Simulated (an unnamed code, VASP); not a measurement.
# PtS2: VASP beside the unnamed code, part 2 of 2

Wanted: the spread between two codes on one cell, functional and k mesh. The cell is taken from a series of runs on this material, whose earlier steps may have relaxed, scaled, displaced or heated it; both programs get it as it stands.

VASP 6.6.1 and the unnamed code.

So far: Starting point; VASP: zone-centre phonons, PBE.

## Step 3: unnamed code: zone-centre phonons, PBE

Level of this step: the unnamed code beside VASP: Kohn-Sham DFT, plane waves, PBE (unnamed code).

The unnamed code runs on its PAW soft_1 files.

The same cell, functional, mesh and smearing now go to the unnamed code, which takes its cutoff from its data sets.

input.yaml

```yaml
crystal:
  lattice:
    - [3.4867210453, 0.0, 0.0]
    - [-1.7433605227, 3.0195890011, 0.0]
    - [0.0, 0.0, 30.0]
  atoms:
    - { symbol: Pt, position: [0.3333333333, 0.6666666667, 0.3333333333] }
    - { symbol: S, position: [0.6666666667, 0.3333333333, 0.3795907371] }
    - { symbol: S, position: [0.6666666667, 0.3333333333, 0.2870759295] }
  periodic: [true, true, false]
kpoints:
  mp_grid: { grid: [18, 18, 1] }
hamiltonian:
  xc: pbe
  pseudopotentials: { kind: paw, paw: { folder: soft_1 } }
scf:
  occupations: { method: methfessel_paxton, width: 0.2 }
output:
  eigenvalues: true
phonons:
  method: dfpt
```

Run with:

```bash
$ dft run input.yaml --threads 4 --pin off --max-ram 16384MiB --backend cpu --events-out ev --progress --plain --runs-dir out
```

Numbers of over 12 decimals in the logs are rounded to 6 here.

The log of the run:

```text
Engine: dft, aarch64-unknown-linux-gnu
Pseudopotentials: kind: paw
Pseudopotential: Pt, paw, valence charge 18, recommended cutoff 420 eV (normal), soft_1/Pt.paw
Pseudopotential: S, paw, valence charge 6, recommended cutoff 420 eV (normal), soft_1/S.paw
Functional definition: PBE
  parameter kappa = 0.804
  parameter beta = 0.066725
  exchange = pbe_x(kappa = kappa, mu = beta*pi^2/3)
  correlation = pbe_c(beta = beta)
Crystal: 3 atoms, lattice volume = 315.854 Å³
Basis set: ecut = 420 eV, 6167 PW (Γ), exchange–correlation on 48×48×432 points (8 copies of the dense FFT grid, shifted against one another)
Bands: 19, of which v1, the nominal top of the filled ones, is band 15 counted from 1 (14 counted from 0)
Symmetry: 12 space group operations
k-points: 91 of 324 (irreducible under 2 space group operations, time reversal used)
Non-local potential: Pt, projectors of the file, l = 0: 3, l = 1: 2, l = 2: 2, l = 3: 1
Non-local potential: S, projectors of the file, l = 0: 2, l = 1: 2, l = 2: 1
PAW form: soft (Blöchl's): semilocal exchange-correlation on the pseudo side does not see the compensation charge
PAW one-centre angular grid: Pt, 590 points (default); XC on 64 Gauss nodes
PAW one-centre angular grid: S, 110 points (default); XC on 64 Gauss nodes
Initial density: superposition of atomic densities (neutral atoms: chi_scale 0, normalization atom)
Initial wavefunctions: pseudopotential atomic-orbital guess
Functional: x = pbe(κ = 0.804, μ = 0.219515), c = pbe(β = 0.066725)
SCF iter   1: F=—  HF=-14329.162114 eV  |F-HF|=—  |Δ(HF+E_count)|=         —  Δρ=3.81e-2  dr2=6.15e0  ethr=3.10e-3  ⟨swp⟩=15.3  Hψ=16639  notcnv=0
preconditioner: auto → LDOS  [metal: Δε(μ)=0.035 eV  Ē_g=8.554 eV  σ=0.200 eV  W_gap=0.15  n_scr=16 (ndim 8)  ℏωp=9.8 eV  f_vac=0.778  D(μ)=2.94/eV (n_scr^D=12)  β→1.0]
SCF iter   2: F=—  HF=-14328.298563 eV  |F-HF|=—  |Δ(HF+E_count)|=   8.64e-1  S|Δr|=    0.00e0  Δρ=1.09e-2  dr2=7.43e-1  ethr=3.10e-3  ⟨swp⟩=3.1  Hψ=4665  notcnv=0
SCF iter   3: F=—  HF=-14328.210730 eV  |F-HF|=—  |Δ(HF+E_count)|=   8.78e-2  S|Δr|=    0.00e0  Δρ=7.51e-3  dr2=2.26e-1  ethr=2.48e-3  ⟨swp⟩=4.2  Hψ=4940  notcnv=0
SCF iter   4: F=—  HF=-14328.149875 eV  |F-HF|=—  |Δ(HF+E_count)|=   6.09e-2  S|Δr|=    0.00e0  Δρ=1.29e-3  dr2=1.39e-2  ethr=7.53e-4  ⟨swp⟩=3.3  Hψ=4581  notcnv=0
SCF iter   5: F=—  HF=-14328.147896 eV  |F-HF|=—  |Δ(HF+E_count)|=   1.98e-3  S|Δr|=    0.00e0  Δρ=3.00e-4  dr2=1.48e-4  ethr=4.63e-5  ⟨swp⟩=3.4  Hψ=4043  notcnv=0
SCF iter   6: F=—  HF=-14328.148084 eV  |F-HF|=—  |Δ(HF+E_count)|=   1.88e-4  S|Δr|=    0.00e0  Δρ=4.98e-5  dr2=8.47e-6  ethr=4.92e-7  ⟨swp⟩=3.5  Hψ=4180  notcnv=0
SCF iter   7: F=—  HF=-14328.148100 eV  |F-HF|=—  |Δ(HF+E_count)|=   1.58e-5  S|Δr|=    0.00e0  Δρ=1.48e-5  dr2=8.12e-7  ethr=2.82e-8  ⟨swp⟩=3.4  Hψ=3961  notcnv=0
SCF iter   8: F=—  HF=-14328.148204 eV  |F-HF|=—  |Δ(HF+E_count)|=   1.04e-4  S|Δr|=    0.00e0  Δρ=3.92e-6  dr2=4.34e-8  ethr=2.71e-9  ⟨swp⟩=3.3  Hψ=3779  notcnv=0
SCF iter   9: F=—  HF=-14328.148204 eV  |F-HF|=—  |Δ(HF+E_count)|=   1.46e-7  S|Δr|=    0.00e0  Δρ=9.17e-7  dr2=2.15e-9  ethr=1.45e-10  ⟨swp⟩=3.8  Hψ=4430  notcnv=0
SCF iter  10: F=—  HF=-14328.148204 eV  |F-HF|=—  |Δ(HF+E_count)|=   6.01e-9  S|Δr|=    0.00e0  Δρ=2.06e-7  dr2=1.07e-10  ethr=7.17e-12  ⟨swp⟩=3.9  Hψ=4529  notcnv=0
SCF iter  11: F=—  HF=-14328.148204 eV  |F-HF|=—  |Δ(HF+E_count)|=   1.74e-9  S|Δr|=    0.00e0  Δρ=4.44e-8  dr2=1.46e-11  ethr=1.00e-12  ⟨swp⟩=18.3  Hψ=16451  notcnv=0
SCF iter  12: F=-14328.148204 eV  HF=-14328.148204 eV  |F-HF|=3.46e-11  |Δ(HF+E_count)|=  2.06e-10  S|Δr|=    0.00e0  Δρ=8.86e-9  dr2=3.82e-13  ethr=1.00e-12  ⟨swp⟩=9.1  Hψ=10713  notcnv=0
SCF 1 converged in 12 iterations: F = -14328.148204 eV  dr2 = 3.82e-13
  greatest PAW one-centre occupation: 1.000 electrons in one spin orbital (limit 2), on the Pt atom at site 0 (counted from 0), in its partial waves of l = 0
DFPT response loops at Γ: preconditioner auto → none (partly filled bands, converged f_vac=0.779); β = 0.50; Broyden in place of MSR1
SCF converged after 12 iterations
Stability not checked: this state was not tested for a lower state beside it, because cold or Methfessel-Paxton smearing, or corrected tetrahedra, fill the levels in a way that the test cannot read (fill_not_monotonic; see scf.lower_state_search)
Free energy (F): -14328.148204 eV
Harris-Foulkes:  -14328.148204 eV  (|F-HF|=3.46e-11)
Internal energy: -14328.146066 eV  (E = F + TS)
E sigma→0 (E₀):  -14328.147670 eV
Entropy (-TS):   -0.002137 eV (-0.712 meV/atom)
Fermi energy:    -5.190061 eV
--- Per-component energies (eV) ---
  E_band       = -797.701056
  E_kinetic    = 803.148597
  E_local      = -51473.930043  (includes V_loc(G=0)·N_el)
  E_nonlocal   = 273.050494
  E_hartree    = 25184.803760
  E_xc         = -407.244870
  E_vxc        = -432.971476  (∫ρ·V_xc dr)
  E_paw        = -10700.659540  (= ΣΔE_a)
  E_vpaw       = -336.607253  (= ΣTr[D̂ρ^β])
  E_aug_tail   = 0.001114  (compensation charges beyond the density's cutoff)
  E_ewald      = 21992.684421
  E_smearing   = -0.002137  (= −TS)
  E_closure    = -0.000000  (closes the sum)
  Σ components = -14328.148204   (vs F -14328.148204, Δ=0.00e0)
--- Band table (eV; the first three rows and the last of 91) ---
  k-point 0: bands = [... 11 lower, -7.5409, -6.7713, -4.8873, -4.8873, -4.4973, -4.4973, -2.1717, -0.4507]
  k-point 1: bands = [... 11 lower, -7.5842, -6.7356, -4.9807, -4.8463, -4.6239, -4.5640, -1.9853, -0.4031]
  k-point 2: bands = [... 11 lower, -7.7150, -6.6643, -5.1892, -4.9158, -4.7520, -4.7321, -1.5279, -0.2638]
  k-point 90: bands = [... 11 lower, -8.7854, -7.8853, -7.5968, -5.9386, -4.7201, -3.8604, -0.4300, 1.2437]
--- Phonons (Γ-DFPT): 4 representative perturbations + reference, on 91 of 324 k-points (Σ response iterations 22) ---
  k mesh reduced under 2 symmetry operations, with k and −k counted as one. Each operation leaves every solved perturbation unchanged. A smaller set is not used because it would not reduce the number of displacements times k-points to solve
  ASR residual: 1.782e-5 → 0.000e0 eV/Å²; symmetrization residual: 1.491e-5 eV/Å²
  ASR residual per site (eV/Å²): 1.78e-5 1.56e-5 1.56e-5
  Γ frequencies (cm⁻¹): -65.03 -65.03 0.00 0.00 0.00 82.38 127.09 127.09 306.67
  non-analytic LO–TO correction: not included (Born effective charges unavailable; polar crystals: no LO–TO splitting at Γ)
```

It took 2.9 min on 4 threads of Arm Neoverse N1, shared host; peak memory 1.9 GiB.

## Step 4: Differences

Known differences besides the potentials themselves: the unnamed code cuts the interaction across the vacuum, VASP repeats the sheet without a dipole correction; the data sets hold 30 valence electrons in the unnamed code (on its PAW soft_1 files) and 22 in VASP; the cutoff is 420 eV in the unnamed code and 500 eV in VASP. Total energies have different zeros and are not compared.

Compared:

```
                                                   quantity  unnamed  VASP  difference
optical mode 1 to 2 (imaginary, printed as negative) (cm⁻¹)   -65.0  -71.2        +6.1
                                      optical mode 3 (cm⁻¹)    82.4   82.5     -0.20 %
                                 optical mode 4 to 5 (cm⁻¹)   127.1  127.5     -0.32 %
                                      optical mode 6 (cm⁻¹)   306.7  305.3     +0.46 %
```

Modes are paired by rising frequency, not by their patterns, so a pair may set unlike modes beside each other; they are those without the splitting of longitudinal modes. Where the cell holds vacuum, a pressure given here is an average over it and none of the material.

## Step 5: What came out

```
r.m.s. difference of the optical zone-centre modes, each program's sorted by frequency (zone-centre phonons, PBE) : 3.6 cm⁻¹
```

In words: The r.m.s. difference of the optical zone-centre modes, each program's sorted by frequency is 3.6 cm⁻¹ (zone-centre phonons, PBE). The data sets hold unlike numbers of valence electrons (30 in the unnamed code and 22 in VASP), so part of the differences may come from the potentials. How closely two codes agree says nothing of how well the functional describes the real material.

[Lines on the potential files, build, host, timing and source positions are cut from VASP's logs without a mark.]

[Logs are printed without paths, hosts, clocks, repeated set-up lines and the standing remarks that a program may print on its own settings, such as how far it seeks lower states.]

[Hosts, paths, dates, database ids (printed as entryN), source tags and the programs' standing remarks are cut or masked in the printed files.]

[VASP runs that did not converge can be left out without a line of their own.]
